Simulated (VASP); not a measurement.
# LaTiGe (P4/nmm) in VASP: single point with PBEsol

Aim: the single point of LaTiGe with PBEsol.

All numbers are computed with VASP 6.6.1; they aren't measurements. Logs are shortened: lines on timing, memory, paths and dates and some standing lists are left out, and cuts for length are marked.

**1. The cell of the first run**

Symmetry: P4/nmm, No. 129, tetragonal system. Conventional cell: a = 4.123 Å, b = 4.123 Å, c = 7.895 Å, α = 90.00°, β = 90.00°, γ = 90.00°. Within 4.2 Å of La (site symmetry 4mm) lie 5 Ge at 3.10 to 3.41 Å and 4 Ti at 3.46 Å and 8 La at 3.74 to 4.12 Å. Ge (site symmetry 4mm) has 4 Ti at 2.68 Å and 5 La at 3.10 to 3.41 Å within 3.5 Å. Ti (site symmetry -4m2) has 4 Ge at 2.68 Å and 4 Ti at 2.92 Å and 4 La at 3.46 Å within 3.5 Å.

**2. Single point, PBEsol**

Contents of INCAR:

```
  PREC = Accurate
  ENCUT = 520
  EDIFF = 1E-6
  ISMEAR = -1
  SIGMA = 0.1
  LREAL = False
  LASPH = True
  NELM = 100
  ALGO = Normal
  ISIF = 2
  LWAVE = False
  LCHARG = True
  GGA = PS
  LELF = True
  LVHAR = True
  NBANDS = 46
```

Contents of KPOINTS:

```
Automatic mesh
0
Gamma
  8 8 5
```

Contents of POSCAR:

```
LaTiGe
1.0
    4.1227295637      0.0000000000      0.0000000000
    0.0000000000      4.1227295637      0.0000000000
    0.0000000000      0.0000000000      7.8945680827
La Ge Ti
2 2 2
Direct
    0.2500000000      0.2500000000      0.6487452647
    0.7500000000      0.7500000000      0.3512547353
    0.2500000000      0.2500000000      0.2170846199
    0.7500000000      0.7500000000      0.7829153801
    0.7500000000      0.2500000000      0.0000000000
    0.2500000000      0.7500000000      0.0000000000
```

Potentials or basis: VASP PAW PBE potentials, release 64 (La, Ge_d, Ti_sv).

Launch:

```console
cat potpaw_PBE.64/La/POTCAR potpaw_PBE.64/Ge_d/POTCAR potpaw_PBE.64/Ti_sv/POTCAR > POTCAR
mpirun -np 1 vasp_std > vasp.out
```

OUTCAR:

```text
PREC = Accurate
   ENCUT = 520
   EDIFF = 1E-6
   ISMEAR = -1
   LREAL = False
   LASPH = True
   NELM = 100
   ISIF = 2
   GGA = PS

 ion  position               nearest neighbor table
   1  0.250  0.250  0.649-   4 3.10   4 3.10   4 3.10   4 3.10
   2  0.750  0.750  0.351-   3 3.10   3 3.10   3 3.10   3 3.10
   3  0.250  0.250  0.217-   5 2.68   6 2.68   6 2.68   5 2.68   2 3.10   2 3.10   2 3.10   2 3.10

   4  0.750  0.750  0.783-   5 2.68   6 2.68   5 2.68   6 2.68   1 3.10   1 3.10   1 3.10   1 3.10

   5  0.750  0.250  0.000-   3 2.68   4 2.68   4 2.68   3 2.68   6 2.92   6 2.92   6 2.92   6 2.92

   6  0.250  0.750  0.000-   3 2.68   4 2.68   3 2.68   4 2.68   5 2.92   5 2.92   5 2.92   5 2.92

  LATTYP: Found a simple tetragonal cell.
 ALAT       =     4.1227295637
 C/A-ratio  =     1.9148886583

  Lattice vectors:

 A1 = (   4.1227295637,   0.0000000000,   0.0000000000)
 A2 = (   0.0000000000,   4.1227295637,   0.0000000000)
 A3 = (   0.0000000000,   0.0000000000,   7.8945680827)

Analysis of symmetry for initial positions (statically):
=====================================================================
 Subroutine PRICEL returns:
 Original cell was already a primitive cell.

 Routine SETGRP: Setting up the symmetry group for a
 simple tetragonal supercell.

 Subroutine GETGRP returns: Found 16 space group operations
 (whereof  4 operations were pure point group operations)
 out of a pool of 16 trial point group operations.

The static configuration has the point symmetry C_2h.
 The point group associated with its full space group is D_4h.

Analysis of symmetry for dynamics (positions and initial velocities):
=====================================================================
 Subroutine PRICEL returns:
 Original cell was already a primitive cell.

 Routine SETGRP: Setting up the symmetry group for a
 simple tetragonal supercell.

 Subroutine GETGRP returns: Found 16 space group operations
 (whereof  4 operations were pure point group operations)
 out of a pool of 16 trial point group operations.

The dynamic configuration has the point symmetry C_2h.
 The point group associated with its full space group is D_4h.

 Subroutine INISYM returns: Found 16 space group operations
 (whereof  4 operations are pure point group operations),
 and found     1 'primitive' translations

----------------------------------------------------------------------------------------

[... 98 lines left out ...]
   ENCUT  =  520.0 eV  38.22 Ry    6.18 a.u.   7.67  7.67 14.68*2*pi/ulx,y,z
   NELM   =    100;   NELMIN=  2; NELMDL= -5     # of ELM steps
   EDIFF  = 0.1E-05   stopping-criterion for ELM
   LREAL  =      F    real-space projection
   EDIFFG = 0.1E-04   stopping-criterion for IOM
   NSW    =      0    number of steps for IOM
   IBRION =     -1    ionic relax: 0-MD 1-quasi-New 2-CG
   NFREE  =      0    steps in history (QN), initial steepest desc. (CG)
   ISIF   =      2    stress and relaxation
   ISYM   =      2    0-nonsym 1-usesym 2-fastsym
   POTIM  = 0.5000    time-step for ionic-motion
   TEBEG  =    0.0;   TEEND  =   0.0 temperature during run
   PSTRESS=    0.0 pullay stress
   NELECT =      74.0000    total number of electrons
   NUPDOWN=      -1.0000    fix difference up-down
   EMIN   =  10.00;   EMAX   =-10.00  energy-range for DOS
   EFERMI =   0.00;   METHOD = LEGACY
   ISMEAR =    -1;   SIGMA  =   0.10  broadening in eV -4-tet -1-fermi 0-gaus
   EFERMI_NEDOS =   21; number of points for ismear=-14 and -15
   IALGO  =     38    algorithm
   IMIX   =      4    mixing-type and parameters
     AMIX     =   0.40;   BMIX     =  1.00
     AMIX_MAG =   1.60;   BMIX_MAG =  1.00
  volume/ion in A,a.u.               =      22.36       150.92
  Fermi-wavevector in a.u.,A,eV,Ry     =   1.342516  2.536987 24.522440  1.802348
  Thomas-Fermi vector in A             =   2.470663
   LORBIT       =      0    0 simple, 1 ext, 2 COOP (PROOUT), +10 PAW based schemes
   GGA     = PS    functional components
   LHFCALC =     F    Hartree Fock is set to
   AEXX    =    0.0000 exact exchange contribution
   IVDW    =     0    specifies the selected vdW correction
   LEPSILON=     F    determine dielectric tensor
   LRPA    =     F    only Hartree local field effects (RPA)
 non-spin polarized calculation
  energy-cutoff  :      520.00
  volume of cell :      134.18
 maximum number of plane-waves:      3640
 NGX is ok and might be reduce to    32
   NGX = 15   NGY = 15   NGZ = 29

 number of electron      74.0000021 magnetization

 Free energy of the ion-electron system (eV)
  ---------------------------------------------------
  ext. energy  EPLUGINS =         0.00000000
  ---------------------------------------------------
  free energy    TOTEN  =       -41.24921609 eV

  energy without entropy =      -41.00172116  energy(sigma->0) =      -41.12546863

 E-fermi :   8.1901     XC(G=0): -10.9763

 val. band max:        8.1876431849   @ k =   0.2500   0.2500   0.2000
 cond. band min:       8.1931153316   @ k =   0.5000   0.3750   0.0000
 fundamental gap:      0.0054721467
 Fermi energy:         8.1901407909

 k-point     1 :       0.0000    0.0000    0.0000
  band No.  band energies     occupation
      1     -48.3109      2.00000
      2     -48.2303      2.00000
      3     -24.7703      2.00000
      4     -24.7703      2.00000
      5     -24.7482      2.00000
      6     -24.6527      2.00000
[... 1165 lines left out ...]
     45      10.1131      0.00000
     46      10.1131      0.00000

 [... further k-points ...]
[... 5 lines left out ...]
  --------------------------------------------------------------------------------------
  -------------------------------------------------------------------------------------
  Total        0.0016894      0.0016894      0.0170128      0.0000000      0.0000000      0.0000000
  in kB        0.0201719      0.0201719      0.2031367      0.0000000      0.0000000      0.0000000
  external PRESSURE =       0.0811602 kB  Pullay stress =       0.0000000 kB

 VOLUME and BASIS-vectors are now :
 -----------------------------------------------------------------------------
  energy-cutoff  :      520.00
  volume of cell :      134.18
      direct lattice vectors                 reciprocal lattice vectors
     4.122729564  0.000000000  0.000000000     0.242557748  0.000000000  0.000000000
     0.000000000  4.122729564  0.000000000     0.000000000  0.242557748  0.000000000
     0.000000000  0.000000000  7.894568083     0.000000000  0.000000000  0.126669374

 POSITION                                       TOTAL-FORCE (eV/Angst)
 -----------------------------------------------------------------------------------
      1.03068      1.03068      5.12156        -0.000000      0.000000      0.014370
      3.09205      3.09205      2.77300        -0.000000      0.000000     -0.014370
      1.03068      1.03068      1.71379         0.000000     -0.000000      0.014435
      3.09205      3.09205      6.18078        -0.000000      0.000000     -0.014435
      3.09205      1.03068      0.00000         0.000000      0.000000      0.000000
      1.03068      3.09205      0.00000        -0.000000     -0.000000      0.000000
 -----------------------------------------------------------------------------------
    total drift:                                0.000000     -0.000000     -0.000000

  FREE ENERGIE OF THE ION-ELECTRON SYSTEM (eV)
  ---------------------------------------------------
  free  energy   TOTEN  =       -41.2492160946 eV

  energy  without entropy=      -41.0017211568  energy(sigma->0) =      -41.12546863
```

OSZICAR:

```text
N       E                     dE             d eps       ncg     rms          rms(c)
DAV:   1     0.942836759203E+03    0.94284E+03   -0.31370E+04  4398   0.315E+03
DAV:   2     0.207668745616E+03   -0.73517E+03   -0.68991E+03  4580   0.744E+02
DAV:   3    -0.692880945927E+01   -0.21460E+03   -0.20966E+03  5916   0.305E+02
DAV:   4    -0.418239106821E+02   -0.34895E+02   -0.33737E+02  6638   0.107E+02
DAV:   5    -0.464511305929E+02   -0.46272E+01   -0.44929E+01  7872   0.369E+01    0.168E+01
DAV:   6    -0.499735081407E+02   -0.35224E+01   -0.18028E+02  7208   0.431E+01    0.191E+01
DAV:   7    -0.409805503188E+02    0.89930E+01   -0.60978E+01  7824   0.361E+01    0.555E+00
DAV:   8    -0.413390870494E+02   -0.35854E+00   -0.76472E+00  7896   0.122E+01    0.309E+00
DAV:   9    -0.413396258003E+02   -0.53875E-03   -0.19706E+00  7520   0.549E+00    0.258E+00
DAV:  10    -0.412576525897E+02    0.81973E-01   -0.63279E-01  7120   0.275E+00    0.125E+00
DAV:  11    -0.412552096164E+02    0.24430E-02   -0.12913E-01  7840   0.181E+00    0.604E-01
DAV:  12    -0.412502939714E+02    0.49156E-02   -0.43766E-02  7368   0.917E-01    0.384E-01
DAV:  13    -0.412499458515E+02    0.34812E-03   -0.31014E-03  7592   0.294E-01    0.290E-01
DAV:  14    -0.412494744387E+02    0.47141E-03   -0.83196E-04  7592   0.141E-01    0.160E-01
DAV:  15    -0.412492448949E+02    0.22954E-03   -0.66735E-04  7272   0.879E-02    0.635E-02
DAV:  16    -0.412492229785E+02    0.21916E-04   -0.13632E-04  7588   0.610E-02    0.185E-02
DAV:  17    -0.412492163617E+02    0.66168E-05   -0.41090E-05  6144   0.273E-02    0.653E-03
DAV:  18    -0.412492160946E+02    0.26707E-06   -0.44418E-06  4462   0.148E-02
   1 F= -.41249216E+02 E0= -.41125469E+02  d E =-.247495E+00
```

Run time: 3.9 min. Hardware: 1 thread of Intel Xeon Platinum 8488C (Sapphire Rapids), shared host; peak memory 0.44 GiB.

What came out:

```yaml
Free_energy: -41.2492 eV
Pressure: 0.0 GPa
Largest_force: 0.014 eV/Å
Band_gap_on_the_k_mesh: zero (bands 37 and 38 overlap by 0.51 eV)
```

Forces in eV/Å, atoms in the order of the input:
```
La   0.000  0.000  0.014
La   0.000  0.000 -0.014
Ge   0.000  0.000  0.014
Ge   0.000  0.000 -0.014
Ti   0.000  0.000  0.000
Ti   0.000  0.000  0.000
```

Caveat: the PAW data sets were made with another functional, which shifts forces and pressure a little; spin-orbit coupling is left out, which moves the levels of the heavy elements.
